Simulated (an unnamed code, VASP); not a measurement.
# Cross-check of In26SnP27 (Sn_In) between VASP and the unnamed code

Aim: how closely do two programs agree when they are given the same cell, functional and k mesh? The cell is taken from a series of runs on this material, whose earlier steps may have relaxed, scaled, displaced or heated it; both programs get it as it stands.

Method: plane waves, with VASP 6.6.1 beside it; r2SCAN, in the unnamed code.

## (1) The structure

The cell holds 54 atoms: 26 In, 27 P and 1 Sn. Its edges and angles: a = 12.532 Å, b = 12.532 Å, c = 12.532 Å, α = 60.0°, β = 60.0°, γ = 60.0°. It derives from InP (InP (F-43m)). Nearest the centre at fractional (0.333, 0.667, 0.667): Sn54 at 0.01 Å, P44 at 2.60 Å, P41 at 2.61 Å, P43 at 2.62 Å, P35 at 2.62 Å, In26 at 4.18 Å, In16 at 4.18 Å, In12 at 4.19 Å.

As a file:

```cif
data_structure
_symmetry_space_group_name_H-M 'P 1'
_symmetry_Int_Tables_number 1
_cell_length_a 12.5318
_cell_length_b 12.5318
_cell_length_c 12.5318
_cell_angle_alpha 60.000
_cell_angle_beta 60.000
_cell_angle_gamma 60.000
_cell_volume 1391.64
loop_
_atom_site_label
_atom_site_type_symbol
_atom_site_fract_x
_atom_site_fract_y
_atom_site_fract_z
_atom_site_occupancy
In1 In 0.99974 0.00038 0.99988 1
In2 In 0.99970 0.00035 0.33343 1
In3 In 0.99858 0.00157 0.66655 1
In4 In 0.00000 0.33337 0.99989 1
In5 In 0.00015 0.33351 0.33307 1
In6 In 0.99966 0.33377 0.66677 1
In7 In 0.99860 0.66659 0.00152 1
In8 In 0.99999 0.66686 0.33322 1
In9 In 0.99839 0.66674 0.66680 1
In10 In 0.33297 0.00010 0.99977 1
In11 In 0.33298 0.00164 0.33212 1
In12 In 0.33254 0.00143 0.66638 1
In13 In 0.33313 0.33220 0.00101 1
In14 In 0.33329 0.33358 0.33315 1
In15 In 0.33330 0.33242 0.66610 1
In16 In 0.33262 0.66646 0.00100 1
In17 In 0.33262 0.66696 0.33222 1
In18 In 0.66620 0.00009 0.99970 1
In19 In 0.66646 0.00014 0.33305 1
In20 In 0.66637 0.99986 0.66663 1
In21 In 0.66632 0.33332 0.00017 1
In22 In 0.66694 0.33339 0.33287 1
In23 In 0.66814 0.33219 0.66600 1
In24 In 0.66608 0.66677 0.00019 1
In25 In 0.66786 0.66676 0.33207 1
In26 In 0.66751 0.66641 0.66621 1
P27 P 0.08304 0.08348 0.08340 1
P28 P 0.08320 0.08358 0.41664 1
P29 P 0.08280 0.08374 0.74995 1
P30 P 0.08330 0.41681 0.08314 1
P31 P 0.08314 0.41686 0.41666 1
P32 P 0.08340 0.41685 0.74991 1
P33 P 0.08286 0.75039 0.08327 1
P34 P 0.08279 0.75044 0.41689 1
P35 P 0.07757 0.75207 0.75200 1
P36 P 0.41638 0.08323 0.08303 1
P37 P 0.41646 0.08362 0.41651 1
P38 P 0.41651 0.08312 0.74992 1
P39 P 0.41636 0.41666 0.08324 1
P40 P 0.41678 0.41695 0.41625 1
P41 P 0.41863 0.41126 0.75162 1
P42 P 0.41622 0.75022 0.08295 1
P43 P 0.41833 0.75217 0.41100 1
P44 P 0.41768 0.75159 0.75116 1
P45 P 0.74970 0.08329 0.08310 1
P46 P 0.74969 0.08342 0.41655 1
P47 P 0.74955 0.08314 0.74979 1
P48 P 0.75000 0.41674 0.08297 1
P49 P 0.75016 0.41683 0.41623 1
P50 P 0.74970 0.41654 0.75004 1
P51 P 0.74957 0.75025 0.08299 1
P52 P 0.74996 0.75018 0.41640 1
P53 P 0.74913 0.74999 0.75024 1
Sn54 Sn 0.33272 0.66646 0.66618 1
```

## (2) the unnamed code: single point, r2SCAN

The unnamed code runs on its PAW soft_1 files.

A single point takes one fixed geometry, so differences don't come from the geometry; what else differs is listed under the comparison.

File input.yaml:

```yaml
crystal:
  checkpoint: "../q0_M1.relax.run"
  host: checkpoint
basis:
  ecutwfc: 500
  xc_grid: 2
hamiltonian:
  xc: r2scan
  pseudopotentials: { kind: paw, paw: { folder: soft_1 } }
kpoints:
  mp_grid: { grid: [2, 2, 2], shift: [0.5, 0.5, 0.5] }
magnetization:
  spin_polarized: true
  initial_magnetization: 1
  spin_locking: { lock_magnetization: hard }
scf:
  occupations: { method: fixed }
  max_iter: 80
output:
  forces: true
  charged_corrections:
    epsilon: 11.88
    static_epsilon: 14.87
    defect_position: [0.333333, 0.666667, 0.666667]
  eigenvalues: true
  eigenstates: { localisation: true }
  efg: {}
checkpoint:
  read: "../q0_M1.relax.run"
  write: "../q0_M1.semi.run"
  compress: false
  write_wavefunctions: false
  write_every: 100000
```

Command:

```console
> dft run input.yaml --threads 32 --pin off --max-ram 84787MiB --backend cuda --events-out ev --progress --plain --runs-dir out --max-vram 78GiB
```

Numbers of over 12 decimals in the logs are rounded to 6 here.

What it wrote:

```text
Warning: This run holds its total moment fixed (magnetization.spin_locking.lock_magnetization: hard) and mixes its density by anderson or broyden (scf.mixing.algorithm, typed or taken by auto). Slabs with a fixed moment have converged under broyden above another state at the same moment, at the default mixing steps and at smaller ones, and under scf.lower_state_search: standard, light or off a state that such a mixer
crystal.checkpoint: the structure is that of <dir>, a `relax` run, at its step 4: its result, under r2scan at a charge of 0 e; 54 atoms read, 0 with a starting moment; crystal.structure_sha256 for this input is
In, Sn: output.efg is read without spin–orbit coupling, which moves field gradients at and beside such atoms by some per cent and up to a factor of two; PAW files take it under magnetization.noncollinear and magnetization.spin_orbit
Engine: dft, aarch64-unknown-linux-gnu
Pseudopotentials: kind: paw
Pseudopotential: In, paw, valence charge 13, recommended cutoff 500 eV (meta_gga), soft_1/In.paw
Pseudopotential: P, paw, valence charge 5, recommended cutoff 500 eV (meta_gga), soft_1/P.paw
Pseudopotential: Sn, paw, valence charge 14, recommended cutoff 500 eV (meta_gga), soft_1/Sn.paw
Functional definition: r2SCAN
  parameter k0 = 0.174
  parameter k1 = 0.065
  parameter a1 = 4.9479
  exchange = r2scan_x(k0 = k0, k1 = k1, a1 = a1)
  correlation = r2scan_c
device memory: the entry about to start is reckoned to put 28.5 GiB on a device that reports 167.3 GiB free (of which the cap on the GPU budget leaves the run 78.0 GiB)
GPU FFT provider: cuFFT
GPU libraries: cuBLAS 13.8.1, cuFFT 12.4.0, cuSOLVER 12.3.2
GPU matrix products: emulated (plane waves: as basis.precision tells), large ones in fixed point in workspaces of 1.00 GiB
Crystal: 54 atoms, lattice volume = 1391.640 Å³
Basis set: ecut = 500 eV, 35557 PW (Γ), exchange–correlation on 192×192×192 points (8 copies of the dense FFT grid, shifted against one another)
Bands: 298, of which v1, the nominal top of the filled ones, is band 244 counted from 1 (243 counted from 0)
Symmetry: 1 space group operations
Space group: P1 (ITA 1), of the structure as read, at distance tolerance 1.1e-4 Å
Magnetic group: BNS 1.1 (UNI 1), of the structure as read, at distance tolerance 1.1e-4 Å
k-points: 4 of 8 (time reversal used)
Non-local potential: In, projectors of the file, l = 0: 2, l = 1: 2, l = 2: 2, l = 3: 1
Non-local potential: P, projectors of the file, l = 0: 2, l = 1: 2, l = 2: 1
Non-local potential: Sn, projectors of the file, l = 0: 2, l = 1: 2, l = 2: 2, l = 3: 1
PAW form: soft (Blöchl's): semilocal exchange-correlation on the pseudo side does not see the compensation charge
PAW frozen core: In, regenerated for the run's functional (the file was generated under x = pbe(κ = 0.804, μ = 0.219515), c = pbe(β = 0.066725))
PAW frozen core: P, regenerated for the run's functional (the file was generated under x = pbe(κ = 0.804, μ = 0.219515), c = pbe(β = 0.066725))
PAW frozen core: Sn, regenerated for the run's functional (the file was generated under x = pbe(κ = 0.804, μ = 0.219515), c = pbe(β = 0.066725))
PAW one-centre angular grid: In, 590 points (default); XC on 160 Gauss nodes
PAW one-centre angular grid: P, 302 points (default); XC on 160 Gauss nodes
PAW one-centre angular grid: Sn, 590 points (default); XC on 160 Gauss nodes
Initial density: read from a saved state, or passed on in memory by an earlier SCF of this step, an earlier step, the calling program or the single point that the run made first
Stability of the state it starts from, as read at its close in the collinear treatment: not read, because the mixer in use, unlike msr1, does not test its closes by its own steps (another_mixer); its run was given moments
Starting moments: Σ|m| = 1 μB on 54 of 54 sites; this step starts from the density that it was given
Initial wavefunctions: those read from a saved state, or passed on in memory by an earlier step or the calling program
GPU buffer pool allocated for 884736 grid points (all kernels)
GPU transforms: local potential and band sums: pruned to the plane-wave sphere, on 96×96×96
Functional: x = r2scan, c = r2scan; τ floored in thin density (d = 2e-4 eV/Å³)
SCF iter   1: F=—  HF=-172463.822457 eV  |Δ(HF+E_count)|=         —  Δρ=1.42e-7 (↑1.42e-7 ↓1.41e-7)  dr2=1.19e-9  dr2_τ=4.77e-12  dr2_m=8.01e-12  M=1.000 μB ∫|m|=1.099 μB  Hψ=5877
preconditioner: auto → Resta (q_TF=auto, 2.290 Å⁻¹)  ε∞=3.5  [insulator: Δε(μ)=0.192 eV  Ē_g=13.752 eV  n_scr=282 (ndim 8)  ℏωp=21.7 eV  f_vac=0.015  ε∞_Penn≈3.5]
spin=Collinear: Resta preconditioning applied to the charge; magnetization (m = ρ↑ − ρ↓) channel mixes plain (no charge-response kernel on spin).
SCF iter   2: F=-172463.822457 eV  HF=-172463.822457 eV  |Δ(HF+E_count)|=  2.04e-10  Δρ=1.05e-7 (↑1.05e-7 ↓1.05e-7)  dr2=6.92e-10  dr2_τ=2.45e-12  dr2_m=8.50e-13  M=1.000 μB ∫|m|=1.099 μB  Hψ=3259
SCF 1 converged in 2 iterations: F = -172463.822457 eV  dr2 = 6.92e-10
  greatest PAW one-centre occupation: 0.990 electrons in one spin orbital (limit 2), on the Sn atom at site 34 (counted from 0), in its partial waves of l = 2
this state was not tested for a lower state beside it, because the mixer in use, unlike msr1, does not test its closes by its own steps (another_mixer; see scf.mixing.algorithm and scf.lower_state_search)
SCF converged after 2 iterations
Magnetization: 1.0000 μB (244.0000 up, 243.0000 down)
Absolute magnetization: 1.0958 μB (∫|ρ↑−ρ↓|, with the PAW one-centre terms)
Spin contamination: 0.0029 ħ² per cell (⟨S²⟩ above its minimum at these occupations)
Per-site moments (μB) at R_I (Å): [(0.000206752, 1.054823), (0.000250221, 1.054750), (0.000227592, 1.054819), (0.000994566, 1.054298), (0.0049197, 1.051139), (0.000807926, 1.054095), (0.000227811, 1.054750), (0.00100203, 1.054289), (0.000705151, 
Free energy (F): -172463.822457 eV
Harris-Foulkes:  -172463.822457 eV  (|F-HF|=2.91e-11)
Internal energy: -172463.822457 eV  (E = F + TS)
E sigma→0 (E₀):  -172463.822457 eV
Fermi energy:    8.200703 (↑ 8.316015, ↓ 6.475993) eV
--- Per-component energies (eV) ---
  E_band       = -1821.561541
  E_kinetic    = 7693.568547
  E_local      = -36349.785364  (includes V_loc(G=0)·N_el)
  E_nonlocal   = 9516.196530
  E_hartree    = 14704.061291
  E_xc         = -5361.729941
  E_vxc        = -4290.077961  (∫ρ·V_xc dr)
  E_paw        = -129831.172398  (= ΣΔE_a)
  E_vpaw       = -8051.449371  (= ΣTr[D̂ρ^β])
  E_aug_tail   = -0.001929  (compensation charges beyond the density's cutoff)
  E_vtau       = 251.865418  (kinetic-family band-sum trace: ∫τ·v_τ [+ j·A + Jᵃ·Aᵃ] dr)
  E_ewald      = -32858.346063
  E_core_change = 23.386870  (= ΣΔE_core)
  E_smearing   = -0.000000  (= −TS)
  E_closure    = -0.000000  (closes the sum)
  Σ components = -172463.822457   (vs F -172463.822457, Δ=0.00e0)
--- Forces (eV/Å), atoms counted from 1 ---
  atom   1  In     0.00745018    -0.00338484    -0.00913804
  atom   2  P     -0.00351124    -0.00088557    -0.00270210
  atom   3  In     0.00407108    -0.00970022     0.00085913
  atom   4  P      0.00466733    -0.00244536    -0.00321378
  atom   5  In    -0.00504652    -0.00589499     0.00209452
  atom   6  P      0.00289537     0.00147481     0.00200700
  [... 48 more lines of this table ...]
  max |Σ_I F_I| component: 1.50e-4 eV/Å
--- PAW observables at the nuclei: V_zz in 10²¹ V/m², potentials from the cell's mean, atoms counted from 1 ---
  atom   1  In V_zz =    +0.125457   η = 0.5799   by run symmetry: allowed
            electrostatic potential = -7937.102928 V   contact ρ = 1198141.682238 e/Å³   contact ρ_s (e/Å³): all electrons +0.071130, valence +0.069659
  atom   2  P  V_zz =    +0.253325   η = 0.1576   by run symmetry: allowed
            electrostatic potential = -1494.455745 V   contact ρ = 16088.239533 e/Å³   contact ρ_s (e/Å³): all electrons +0.014664, valence +0.014241
  atom   3  In V_zz =    +0.135272   η = 0.5011   by run symmetry: allowed
            electrostatic potential = -7937.104843 V   contact ρ = 1198141.656674 e/Å³   contact ρ_s (e/Å³): all electrons +0.061034, valence +0.059454
  [... 102 more lines of this table ...]
--- Band table (eV; the first three rows and the last of 8) ---
  k-point 0 ↑: bands = ["-15.0790", "-15.0763", "-15.0763", "-15.0338", "-15.0337", "-8.2332", "-8.2316", "-8.2313", "-8.2276", "-8.2274", "-8.2266", "-8.2196", "-8.2192", "-8.2181", "-8.2139", "-8.20
  k-point 1 ↑: bands = ["-15.0790", "-15.0763", "-15.0763", "-15.0338", "-15.0337", "-8.2494", "-8.2381", "-8.2372", "-8.2274", "-8.2269", "-8.2188", "-8.2181", "-8.2140", "-8.2121", "-8.2097", "-8.20
  k-point 2 ↑: bands = ["-15.0790", "-15.0763", "-15.0763", "-15.0338", "-15.0337", "-8.2495", "-8.2381", "-8.2372", "-8.2273", "-8.2270", "-8.2187", "-8.2181", "-8.2140", "-8.2121", "-8.2097", "-8.20
  k-point 3 ↓: bands = ["-15.0064", "-15.0049", "-15.0049", "-14.9584", "-14.9583", "-8.2476", "-8.2365", "-8.2354", "-8.2261", "-8.2255", "-8.2166", "-8.2163", "-8.2116", "-8.2105", "-8.2074", "-8.20
```

It took 8.4 s on 1 × NVIDIA GB200 (shared by up to 2 runs) with 32 threads of Arm Neoverse V2, shared host; peak memory 3.5 GiB.

## (3) VASP: single point, r2SCAN

The same cell, functional and mesh now go to VASP, with its own data sets.

Lines of VASP's logs that name or quote its potential files are left out.

File INCAR:

```
SYSTEM = In26SnP27
PREC = Accurate
ENCUT = 440
EDIFF = 1E-06
NELM = 200
ISMEAR = 0
SIGMA = 0.01
LREAL = Auto
ALGO = Normal
METAGGA = R2SCAN
LASPH = .TRUE.
NBANDS = 282
ISPIN = 2
MAGMOM = 0 0 0 0 0 -0 0 -0 0 -0 0 0 0 -0 0 0 0 0 0 -0 0 0 0 -0 0 0 0 0 0 0 0 0 0 0 0.09 0.01 0 0.01 0 0 0.09 0.01 0.09 0.08 0 0 0.01 0 0 0 0.01 0 0.01 0.12
LORBIT = 11
LWAVE = .FALSE.
LCHARG = .FALSE.
ISIF = 2
ISYM = 0
NUPDOWN = 1
GGA_COMPAT = .FALSE.
LMIXTAU = .TRUE.
```

File POSCAR:

```
In26SnP27
1.0
    0.0000000000      8.8613319841      8.8613319841
    8.8613319841      0.0000000000      8.8613319841
    8.8613319841      8.8613319841      0.0000000000
In P Sn
26 27 1
Direct
    0.9997400000      0.0003800000      0.9998800000
    0.9997000000      0.0003500000      0.3334300000
    0.9985800000      0.0015700000      0.6665500000
    0.0000000000      0.3333700000      0.9998900000
    0.0001500000      0.3335100000      0.3330700000
    0.9996600000      0.3337700000      0.6667700000
    0.9986000000      0.6665900000      0.0015200000
    0.9999900000      0.6668600000      0.3332200000
    0.9983900000      0.6667400000      0.6668000000
    0.3329700000      0.0001000000      0.9997700000
    0.3329800000      0.0016400000      0.3321200000
    0.3325400000      0.0014300000      0.6663800000
    0.3331300000      0.3322000000      0.0010100000
    0.3332900000      0.3335800000      0.3331500000
    0.3333000000      0.3324200000      0.6661000000
    0.3326200000      0.6664600000      0.0010000000
    0.3326200000      0.6669600000      0.3322200000
    0.6662000000      0.0000900000      0.9997000000
    0.6664600000      0.0001400000      0.3330500000
    0.6663700000      0.9998600000      0.6666300000
    0.6663200000      0.3333200000      0.0001700000
    0.6669400000      0.3333900000      0.3328700000
    0.6681400000      0.3321900000      0.6660000000
    0.6660800000      0.6667700000      0.0001900000
    0.6678600000      0.6667600000      0.3320700000
    0.6675100000      0.6664100000      0.6662100000
    0.0830400000      0.0834800000      0.0834000000
    0.0832000000      0.0835800000      0.4166400000
    0.0828000000      0.0837400000      0.7499500000
    0.0833000000      0.4168100000      0.0831400000
    0.0831400000      0.4168600000      0.4166600000
    0.0834000000      0.4168500000      0.7499100000
    0.0828600000      0.7503900000      0.0832700000
    0.0827900000      0.7504400000      0.4168900000
    0.0775700000      0.7520700000      0.7520000000
    0.4163800000      0.0832300000      0.0830300000
    0.4164600000      0.0836200000      0.4165100000
    0.4165100000      0.0831200000      0.7499200000
    0.4163600000      0.4166600000      0.0832400000
    0.4167800000      0.4169500000      0.4162500000
    0.4186300000      0.4112600000      0.7516200000
    0.4162200000      0.7502200000      0.0829500000
    0.4183300000      0.7521700000      0.4110000000
    0.4176800000      0.7515900000      0.7511600000
    0.7497000000      0.0832900000      0.0831000000
    0.7496900000      0.0834200000      0.4165500000
    0.7495500000      0.0831400000      0.7497900000
    0.7500000000      0.4167400000      0.0829700000
    0.7501600000      0.4168300000      0.4162300000
    0.7497000000      0.4165400000      0.7500400000
    0.7495700000      0.7502500000      0.0829900000
    0.7499600000      0.7501800000      0.4164000000
    0.7491300000      0.7499900000      0.7502400000
    0.3327200000      0.6664600000      0.6661800000
```

File KPOINTS:

```
Points of the shifted mesh
8
Reciprocal
 0.2500000000  0.2500000000  0.2500000000 1
 0.2500000000  0.2500000000  0.7500000000 1
 0.2500000000  0.7500000000  0.2500000000 1
 0.2500000000  0.7500000000  0.7500000000 1
 0.7500000000  0.2500000000  0.2500000000 1
 0.7500000000  0.2500000000  0.7500000000 1
 0.7500000000  0.7500000000  0.2500000000 1
 0.7500000000  0.7500000000  0.7500000000 1
```

Potentials, in the order of the species: In_d, P and Sn_d (PBE family, release 64).

Command:

```console
> export OMP_NUM_THREADS=3
> mpirun -np 1 vasp_std
```

What it wrote:

```text
[banner, memory and clock lines left out]
running    1 mpi-ranks, on    1 nodes
[...]
Offloading initialized ...    1 GPUs detected
[...]
|                                                                             |
|               ----> ADVICE to this user running VASP <----                  |
|                                                                             |
|     You enforced a specific xc type in the INCAR file but a different       |
|     [... a line on the potential file left out ...]
|     I HOPE YOU KNOW WHAT YOU ARE DOING!                                     |
|                                                                             |

 LDA part: xc-table for (None), standard interpolation
 POSCAR, INCAR and KPOINTS ok, starting setup
[...]
entering main loop
       N       E                     dE             d eps       ncg     rms          rms(c)
DAV:   1     0.491660417125E+04    0.49166E+04   -0.19031E+05  9024   0.183E+03
DAV:   2     0.115152512337E+03   -0.48015E+04   -0.47252E+04  9024   0.524E+02
DAV:   3    -0.863314825901E+03   -0.97847E+03   -0.92470E+03  9862   0.245E+02
DAV:   4    -0.965340239272E+03   -0.10203E+03   -0.10036E+03 11016   0.739E+01
[...]
DAV:  17    -0.872572969568E+03   -0.11680E-04   -0.61948E-05  9640   0.263E-02    0.335E-02
DAV:  18    -0.872572970141E+03   -0.57292E-06   -0.15093E-05  9752   0.106E-02    0.306E-02
DAV:  19    -0.872572969559E+03    0.58205E-06   -0.11150E-06  6112   0.310E-03
   1 F= -.87257297E+03 E0= -.87257185E+03  d E =-.223539E-02  mag=     1.0001
```

OUTCAR, selected parts (step 3):

```text
  FREE ENERGIE OF THE ION-ELECTRON SYSTEM (eV)
  ---------------------------------------------------
  free  energy   TOTEN  =      -872.5729695589 eV

  energy  without entropy=     -872.5707341655  energy(sigma->0) =     -872.57185186

 magnetization (x)
# of ion       s       p       d       tot
------------------------------------------
    1        0.003   0.000  -0.000   0.003
    2        0.003   0.000   0.000   0.003
    3        0.004   0.001   0.001   0.006
    4        0.003   0.000   0.000   0.003
    5        0.001  -0.000   0.000   0.001
    6        0.003   0.000  -0.000   0.003
    7        0.004   0.001   0.001   0.006
    8        0.003   0.000  -0.000   0.003
    9        0.004   0.000   0.001   0.005
   10        0.003  -0.000   0.000   0.002
   11        0.004   0.001   0.001   0.006
   12        0.004   0.001   0.001   0.006
   13        0.004   0.001   0.001   0.006
[...]
--------------------------------------------------
tot          0.338   0.232   0.013   0.583

[... 1 further part left out ...]
```

The run ends at a pressure of 0.32 GPa, with forces up to 0.11 eV/Å.

## (4) Side by side

Known differences besides the potentials themselves: VASP starts from the moments at which the unnamed code ended; VASP keeps PBE cores, the unnamed code makes them for the functional; fixed occupations in the unnamed code, narrow Gaussian smearing in VASP; the cutoff is 500 eV in the unnamed code and 440 eV in VASP (PREC = Accurate, projectors in real space); site moments are counted in spheres of each program's own size. Total energies have different zeros and are not compared.

Both answers:

```csv
quantity,unnamed code,VASP,difference
"total moment, fixed by the input (μB)",1.00,1.00,0.00
moment on Sn54 (μB),0.12,0.12,0.00
moment on P41 (μB),0.09,0.06,+0.02
moment on P35 (μB),0.09,0.06,+0.02
moment on P43 (μB),0.09,0.06,+0.02
moment on P44 (μB),0.08,0.06,+0.02
```

Forces on 7 of the 54 atoms, those with the largest forces and the largest differences (eV/Å; atoms numbered as in POSCAR):

```csv
atom,"unnamed code x, y, z","VASP x, y, z"
In9,"-0.003, 0.002, 0.003","-0.066, -0.025, -0.024"
In15,"0.001, -0.001, 0.000","-0.025, -0.063, -0.028"
In17,"-0.006, 0.009, -0.005","-0.033, -0.018, -0.069"
P35,"0.010, -0.008, -0.007","-0.043, 0.057, 0.070"
P41,"-0.009, 0.005, -0.003","0.057, -0.047, 0.070"
P43,"-0.006, -0.001, 0.011","0.067, 0.071, -0.045"
P44,"0.008, 0.008, 0.004","-0.063, -0.064, -0.063"
```

The forces differ by 27 meV/Å r.m.s., where the r.m.s. force is 0.005 eV/Å in the unnamed code and 0.027 eV/Å in VASP: the atoms lie near their places of rest in the unnamed code, so a percentage would say little (all taken over all components).

## (5) Outcome

```
r.m.s. force difference (single point, r2SCAN) : 27 meV/Å
```

**Reading.** The r.m.s. force difference is 27 meV/Å (single point, r2SCAN), beyond the 12 meV/Å picked in this series as the mark of a large difference. What causes the difference of the single point, r2SCAN pair stays open here. How closely two codes agree says nothing of how well the functional describes the real material.

[Lines on the potential files, build, host, timing and source positions are cut from VASP's logs without a mark.]

[Logs are printed without paths, hosts, clocks, repeated set-up lines and the standing remarks that a program may print on its own settings, such as how far it seeks lower states.]

[Hosts, paths, dates, database ids (printed as entryN), source tags and the programs' standing remarks are cut or masked in the printed files.]

[VASP runs that did not converge can be left out without a line of their own.]
